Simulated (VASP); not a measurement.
All values below come from PBE GGA, VASP's PBE PAW potentials (set 64) (plane waves; VASP).

VASP ran on this input.

File POSCAR:
```
La36FO53
1
   11.8208521095     0.0000000000     0.0000000000
   -5.9104260547    10.2371572038     0.0000000000
    0.0000000000     0.0000000000    12.3173448209
La O F
36 53 1
Direct
  0.2222475763   0.1108206512   0.3760794870
  0.1111378443   0.2226461550   0.1236800787
  0.2221047944   0.1107259317   0.8759904174
  0.1113761112   0.2220593327   0.6244832668
  0.2106654226   0.4384931783   0.3792139679
  0.1108592240   0.5558485009   0.1234966336
  0.2212031096   0.4440060526   0.8757065966
  0.1110709454   0.5560264256   0.6245489886
  0.2219588289   0.7782916162   0.3761569382
  0.1114137917   0.8889777700   0.1237662609
  0.2221889541   0.7780355876   0.8759348633
  0.1111683050   0.8887966122   0.6238923515
  0.5551633803   0.1105938669   0.3757560171
  0.4444105270   0.2222142924   0.1239943550
  0.5555385409   0.1110430845   0.8763615027
  0.4436422200   0.2214523841   0.6246346544
  0.5619344436   0.4407525090   0.3788644788
  0.4455423231   0.5557052923   0.1143437620
  0.5563303027   0.4443825937   0.8755771792
  0.4447465081   0.5561009950   0.6254436261
  0.5603489683   0.7867266336   0.3783500925
  0.4438892807   0.8892948049   0.1233305538
  0.5563120428   0.7786726817   0.8757939243
  0.4440058960   0.8888087845   0.6243973828
  0.8885097624   0.1110699901   0.3757204232
  0.7779433763   0.2221624449   0.1237430770
  0.8887442923   0.1110680292   0.8763623291
  0.7779320288   0.2221243857   0.6246499596
  0.8895136976   0.4444592475   0.3758126214
  0.7779167507   0.5565873080   0.1237984580
  0.8888707892   0.4443036948   0.8763431492
  0.7784197961   0.5565060303   0.6248342896
  0.8880011818   0.7777372953   0.3757173352
  0.7767701697   0.8876264218   0.1240058623
  0.8887371049   0.7778189250   0.8759575664
  0.7774954466   0.8880851876   0.6243175988
  0.2216159632   0.1113706324   0.1769611260
  0.1112131928   0.2230305405   0.3232339799
  0.9999663859   0.0002214225   0.0003134883
  0.2220696700   0.1112103087   0.6768147321
  0.1112671519   0.2220944091   0.8232005090
  0.9999956530   0.0001584846   0.4996026133
  0.2265454660   0.4478971608   0.1783634072
  0.1118071888   0.5551050757   0.3239271275
  0.0003878191   0.3334764809   0.0001828436
  0.2219555025   0.4446902814   0.6769993569
  0.1112602316   0.5557274652   0.8231064811
  0.0015675011   0.3341465766   0.4988203896
  0.2219297965   0.7771479578   0.1770291222
  0.1105845315   0.8889913513   0.3233668475
  0.0000648305   0.6666117747   0.9999833724
  0.2221685078   0.7773465841   0.6767414590
  0.1109465517   0.8889199113   0.8231534465
  0.9998760503   0.6664735534   0.4998006600
  0.5558217348   0.1117243240   0.1771307568
  0.4462629179   0.2243406315   0.3238791385
  0.3334782436   0.0002143357   0.9999610341
  0.5562712557   0.1117563514   0.6766003510
  0.4447111762   0.2225955484   0.8230611753
  0.3334860018   0.0002177138   0.4997445040
  0.5547486242   0.4451196301   0.1783479086
  0.3338578757   0.3342547549   0.0003199554
  0.5557078220   0.4437584600   0.6763365942
  0.4439217483   0.5552838625   0.8237295969
  0.3316627332   0.3350675898   0.4993342684
  0.5509513472   0.7738578737   0.1774191729
  0.4453980825   0.8884635737   0.3236234797
  0.3335144005   0.6661842934   0.9996582595
  0.5551888813   0.7784096949   0.6771677654
  0.4444675460   0.8887525103   0.8231597712
  0.3353612094   0.6663469103   0.4986097345
  0.8892339514   0.1105665592   0.1770324426
  0.7772634377   0.2221276311   0.3237119410
  0.6665652575   0.9997814866   0.0001321986
  0.8885829770   0.1112819287   0.6765804527
  0.7775385185   0.2222796330   0.8228505285
  0.6658748968   0.9986491789   0.4987480850
  0.8886347300   0.4446539429   0.1771728144
  0.7773656140   0.5536023770   0.3243147996
  0.6664193801   0.3333736120   0.0000488066
  0.8884074367   0.4440798052   0.6765713384
  0.7777382216   0.5550632310   0.8230660881
  0.6658022703   0.3343587807   0.4985582402
  0.8903067987   0.7789655458   0.1768615609
  0.7772858600   0.8904196424   0.3232953328
  0.6658297288   0.6662835413   0.9998465591
  0.8892881619   0.7779723190   0.6766575422
  0.7780958984   0.8893130450   0.8231907389
  0.6635054937   0.6682758864   0.4993810284
  0.4413980356   0.5532031277   0.3221190245
```

INCAR:
```
SYSTEM = La36FO53
PREC = Normal
ENCUT = 400
EDIFF = 1E-6
NELM = 100
ALGO = Fast
LREAL = Auto
LASPH = .TRUE.
ISMEAR = 0
SIGMA = 0.05
GGA = PE
LMAXMIX = 6
LWAVE = .TRUE.
LCHARG = .FALSE.
NELMIN = 4
ISYM = 0
ISPIN = 2
NUPDOWN = 1
LORBIT = 11
LHYPERFINE = .TRUE.
```

File KPOINTS:
```
Automatic mesh
0
Gamma
1 1 1
0 0 0
```

POTCAR, in this order: La O F (PBE.64 set). Program: vasp_gam. Read from the step before: WAVECAR. The INCAR's line for the spin-polarised start is left out here.

Problem. What will the output report for the largest plane-wave count and the FFT grid (NGX, NGY, NGZ)?

Solution. 
```json
{
 "largest_plane_wave_count": "13500",
 "FFT grid (NGX, NGY, NGZ)": "60 × 60 × 60"
}
```

The cell is a supercell of hexagonal La2O3 (P-3m1) with one O replaced by F.
